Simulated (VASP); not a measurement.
Computed with LDA (Ceperley-Alder, Perdew-Zunger), VASP's LDA PAW potentials (set 64) (plane waves; VASP).

VASP ran on this input.

### KPOINTS
```
Automatic mesh
0
Gamma
7 7 5
0 0 0
```

### POSCAR
```
GaN
1.0
  3.1885284754   0.0000000000   0.0000000000
  0.0000000000   3.1885284754   0.0000000000
  0.0000000000   0.0000000000   4.4112775842
Ga N
2 2
Direct
  1.0000000000   1.0000000000   0.0000000000
  0.5000000000   0.5000000000   0.5000000000
  0.5000000000   1.0000000000   0.2500000000
  1.0000000000   0.5000000000   0.7500000000
```

INCAR:
```
SYSTEM=GaN
PREC=Accurate; ENCUT=620; LREAL=.FALSE.
LASPH=.TRUE.
EDIFF=1E-6; NELM=100; ALGO=Normal
LMAXMIX=4
ISMEAR=0; SIGMA=0.05
IBRION=2; NSW=30; ISIF=3
EDIFFG=-0.01
LWAVE=.FALSE.; LCHARG=.FALSE.
LATTICE_CONSTRAINTS=.FALSE. .FALSE. .TRUE.
```

POTCAR, in this order: Ga_d N (LDA.64 set). Program: vasp_std.

The run wrote:

### OSZICAR
```
       N       E                     dE             d eps       ncg     rms          rms(c)
DAV:   1     0.284051322595E+03    0.28405E+03   -0.20715E+04  1442   0.337E+03
DAV:   2     0.367153659050E+01   -0.28038E+03   -0.27159E+03  1500   0.562E+02
DAV:   3    -0.304169328484E+02   -0.34088E+02   -0.33836E+02  1452   0.157E+02
DAV:   4    -0.319598623669E+02   -0.15429E+01   -0.15380E+01  1848   0.338E+01
DAV:   5    -0.319823450745E+02   -0.22483E-01   -0.22477E-01  1436   0.393E+00    0.107E+01
DAV:   6    -0.278998798360E+02    0.40825E+01   -0.15359E+01  2378   0.595E+01    0.316E+00
DAV:   7    -0.279413575751E+02   -0.41478E-01   -0.14589E+00  1398   0.990E+00    0.255E+00
DAV:   8    -0.279045398978E+02    0.36818E-01   -0.32836E-01  2256   0.749E+00    0.102E+00
DAV:   9    -0.278807948487E+02    0.23745E-01   -0.11203E-01  2274   0.558E+00    0.311E-01
DAV:  10    -0.278818518621E+02   -0.10570E-02   -0.58746E-03  1624   0.831E-01    0.120E-01
DAV:  11    -0.278814066383E+02    0.44522E-03   -0.23288E-03  2100   0.920E-01    0.259E-02
DAV:  12    -0.278814312739E+02   -0.24636E-04   -0.25056E-04  1362   0.115E-01    0.277E-02
DAV:  13    -0.278814246524E+02    0.66215E-05   -0.89532E-05  2188   0.134E-01    0.221E-02
DAV:  14    -0.278814240537E+02    0.59870E-06   -0.10264E-05  1386   0.227E-02    0.169E-02
DAV:  15    -0.278814225396E+02    0.15141E-05   -0.33924E-06  1336   0.215E-02    0.624E-03
DAV:  16    -0.278814223885E+02    0.15114E-06   -0.81618E-07   686   0.733E-03
   1 F= -.27881422E+02 E0= -.27881422E+02  d E =-.278814E+02
```

File OUTCAR:
```
------------------------ aborting loop because EDIFF is reached ----------------------------------------
  FORCE on cell =-STRESS in cart. coord.  units (eV):
  Direction    XX          YY          ZZ          XY          YZ          ZX
  --------------------------------------------------------------------------------------
  Total       -0.7803977     -0.7803977     -0.0248275      0.0000000      0.0000000      0.0000000
  in kB      -27.8792828    -27.8792828     -0.8869504      0.0000000      0.0000000      0.0000000
  external PRESSURE =     -18.8818387 kB  Pullay stress =       0.0000000 kB
  volume of cell :       44.85
      direct lattice vectors                 reciprocal lattice vectors
     3.188528475  0.000000000  0.000000000     0.313624297  0.000000000  0.000000000
     0.000000000  3.188528475  0.000000000     0.000000000  0.313624297  0.000000000
     0.000000000  0.000000000  4.411277584     0.000000000  0.000000000  0.226691697
  FREE ENERGIE OF THE ION-ELECTRON SYSTEM (eV)
  ---------------------------------------------------
  free  energy   TOTEN  =       -27.8814223885 eV

  energy  without entropy=      -27.8814223885  energy(sigma->0) =      -27.88142239

 reached required accuracy - stopping structural energy minimisation
```
(Selected blocks of OUTCAR.)

The compound is GaN in the zinc blende structure, a metastable form; wurtzite is the usual one. This cell is a film held at an in-plane strain of +1 % and +1 %.
